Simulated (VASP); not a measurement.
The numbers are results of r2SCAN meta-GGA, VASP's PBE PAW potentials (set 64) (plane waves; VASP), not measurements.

VASP ran on this input.

**INCAR**
```
! general
SYSTEM  = K
PREC    = Accurate
ENCUT   = 400
LREAL   = .False.
LASPH   = .True.

! electronic loop
EDIFF   = 1E-6
NELM    = 100
ALGO    = Normal
LMIXTAU = .True.

! smearing
ISMEAR  = 1
SIGMA   = 0.1

! functional
METAGGA = R2SCAN

! ions
IBRION  = 2
NSW     = 60
ISIF    = 3
EDIFFG  = -0.01

! output
LWAVE   = .False.
LCHARG  = .False.
```

POSCAR:
```
K
1
   -2.6699986282     2.6699986282     2.6699986282
    2.6699986282    -2.6699986282     2.6699986282
    2.6699986282     2.6699986282    -2.6699986282
K
1
Direct
  0.0000000000   0.0000000000   0.0000000000
```

KPOINTS:
```
Automatic mesh
0
Gamma
9 9 9
0 0 0
```

POTCAR, in this order: K_sv (PBE.64 set). Program: vasp_std.

Output

### OSZICAR
```
       N       E                     dE             d eps       ncg     rms          rms(c)
DAV:   1     0.331158735601E+02    0.33116E+02   -0.33481E+03   560   0.722E+02
DAV:   2    -0.699099977115E+01   -0.40107E+02   -0.40006E+02   568   0.208E+02
DAV:   3    -0.834845190154E+01   -0.13575E+01   -0.13574E+01   976   0.326E+01
DAV:   4    -0.836397722977E+01   -0.15525E-01   -0.15518E-01   816   0.293E+00
DAV:   5    -0.836436836407E+01   -0.39113E-03   -0.39113E-03  1000   0.232E-01    0.202E+00
DAV:   6    -0.654856567499E+01    0.18158E+01   -0.15068E+00   584   0.118E+01    0.995E-01
DAV:   7    -0.600297917293E+01    0.54559E+00   -0.27167E-01   720   0.477E+00    0.620E-01
DAV:   8    -0.632652347467E+01   -0.32354E+00   -0.20601E-01   616   0.369E+00    0.361E-01
DAV:   9    -0.589984252229E+01    0.42668E+00   -0.16873E-01   560   0.346E+00    0.502E-02
DAV:  10    -0.602856899218E+01   -0.12873E+00   -0.51951E-02   688   0.220E+00    0.769E-02
DAV:  11    -0.602853147259E+01    0.37520E-04   -0.14780E-03  1008   0.244E-01    0.892E-02
DAV:  12    -0.602225809150E+01    0.62734E-02   -0.58944E-03   600   0.114E+00    0.103E-01
DAV:  13    -0.594244039468E+01    0.79818E-01   -0.17998E-02   632   0.135E+00    0.194E-01
DAV:  14    -0.601277907752E+01   -0.70339E-01   -0.45136E-02   584   0.179E+00    0.193E-01
DAV:  15    -0.601292564381E+01   -0.14657E-03   -0.37903E-03   616   0.534E-01    0.182E-01
DAV:  16    -0.601308891889E+01   -0.16328E-03   -0.16802E-04   960   0.532E-02    0.178E-01
DAV:  17    -0.601355900390E+01   -0.47009E-03   -0.55676E-05   696   0.851E-02    0.173E-01
DAV:  18    -0.601386002703E+01   -0.30102E-03   -0.10184E-03   576   0.342E-01    0.163E-01
DAV:  19    -0.601491067239E+01   -0.10506E-02   -0.40929E-03   576   0.860E-01    0.138E-01
DAV:  20    -0.601474443905E+01    0.16623E-03   -0.91006E-05   720   0.108E-01    0.129E-01
DAV:  21    -0.601473680686E+01    0.76322E-05   -0.34350E-05   784   0.728E-02    0.118E-01
DAV:  22    -0.601469330863E+01    0.43498E-04   -0.84367E-06   688   0.287E-02    0.116E-01
DAV:  23    -0.601464501370E+01    0.48295E-04   -0.27469E-05   608   0.586E-02    0.105E-01
DAV:  24    -0.601484059482E+01   -0.19558E-03   -0.67625E-05   592   0.838E-02    0.941E-02
DAV:  25    -0.601476204324E+01    0.78552E-04   -0.13516E-04   584   0.126E-01    0.844E-02
DAV:  26    -0.601480085840E+01   -0.38815E-04   -0.29281E-04   560   0.191E-01    0.618E-02
DAV:  27    -0.601482820826E+01   -0.27350E-04   -0.91616E-05   560   0.959E-02    0.343E-02
DAV:  28    -0.601490455072E+01   -0.76342E-04   -0.39183E-05   680   0.815E-02    0.184E-02
DAV:  29    -0.601481551285E+01    0.89038E-04   -0.50582E-05   592   0.712E-02    0.134E-02
DAV:  30    -0.601481233210E+01    0.31808E-05   -0.87440E-06   664   0.356E-02    0.126E-02
DAV:  31    -0.601478390221E+01    0.28430E-04   -0.20876E-05   576   0.452E-02    0.110E-02
DAV:  32    -0.601478374240E+01    0.15981E-06   -0.38265E-06   576   0.232E-02
   1 F= -.60147837E+01 E0= -.60147054E+01  d E =-.601478E+01
```

### OUTCAR
```
------------------------ aborting loop because EDIFF is reached ----------------------------------------
  FORCE on cell =-STRESS in cart. coord.  units (eV):
  Direction    XX          YY          ZZ          XY          YZ          ZX
  --------------------------------------------------------------------------------------
  Total        0.0001054      0.0001054      0.0001054      0.0000000     -0.0000000      0.0000000
  in kB        0.0022171      0.0022171      0.0022171      0.0000000     -0.0000000      0.0000000
  external PRESSURE =       0.0022171 kB  Pullay stress =       0.0000000 kB
  volume of cell :       76.14
      direct lattice vectors                 reciprocal lattice vectors
    -2.669998628  2.669998628  2.669998628     0.000000000  0.187266014  0.187266014
     2.669998628 -2.669998628  2.669998628     0.187266014  0.000000000  0.187266014
     2.669998628  2.669998628 -2.669998628     0.187266014  0.187266014  0.000000000
 POSITION                                       TOTAL-FORCE (eV/Angst)
 -----------------------------------------------------------------------------------
      0.00000      0.00000      0.00000        -0.000000      0.000000      0.000000
 -----------------------------------------------------------------------------------
    total drift:                                0.000000     -0.000000      0.000000
  FREE ENERGIE OF THE ION-ELECTRON SYSTEM (eV)
  ---------------------------------------------------
  free  energy   TOTEN  =        -6.0147837424 eV

  energy  without entropy=       -6.0145486789  energy(sigma->0) =       -6.01470539

 reached required accuracy - stopping structural energy minimisation
```
(Selected blocks of OUTCAR.)

OUTCAR:
```
 val. band max:       -0.2134302355   @ k =  -0.3333   0.4444   0.1111

 cond. band min:      -0.0819791447   @ k =   0.4444   0.0000   0.0000


 Fermi energy:        -0.1563609495

 k-point     1 :       0.0000    0.0000    0.0000
  band No.  band energies     occupation
      1     -33.8149      2.00000
      2     -16.4874      2.00000
      3     -16.4874      2.00000
      4     -16.4874      2.00000
      5      -2.4007      2.00000
      6       4.5825      0.00000
      7       4.5825      0.00000
      8       4.5826      0.00000

 k-point     2 :       0.1111    0.0000    0.0000
  band No.  band energies     occupation
      1     -33.8145      2.00000
      2     -16.4947      2.00000
      3     -16.4898      2.00000
      4     -16.4874      2.00000
      5      -2.2417      2.00000
      6       4.2836      0.00000
      7       4.3668      0.00000
      8       4.7061      0.00000

 k-point     3 :       0.2222    0.0000    0.0000
  band No.  band energies     occupation
      1     -33.8134      2.00000
      2     -16.5132      2.00000
      3     -16.4959      2.00000
      4     -16.4874      2.00000
      5      -1.7759      2.00000
      6       3.3187      0.00000
      7       3.9402      0.00000
      8       5.0709      0.00000

 k-point     4 :       0.3333    0.0000    0.0000
  band No.  band energies     occupation
      1     -33.8122      2.00000
      2     -16.5339      2.00000
      3     -16.5028      2.00000
      4     -16.4874      2.00000
      5      -1.0374      2.00000
      6       2.1720      0.00000
      7       3.5689      0.00000
      8       5.3748      0.00000

 k-point     5 :       0.4444    0.0000    0.0000
  band No.  band energies     occupation
      1     -33.8114      2.00000
      2     -16.5472      2.00000
      3     -16.5073      2.00000
      4     -16.4874      2.00000
      5      -0.0820      0.05151
      6       1.0164     -0.00000
      7       3.3652      0.00000
...
```

The crystal is elemental K in the bcc structure, a metal: the space between the printed valence and conduction band edges comes from the finite k-mesh and is not a band gap. It was relaxed first. The start is the result of an earlier pass.
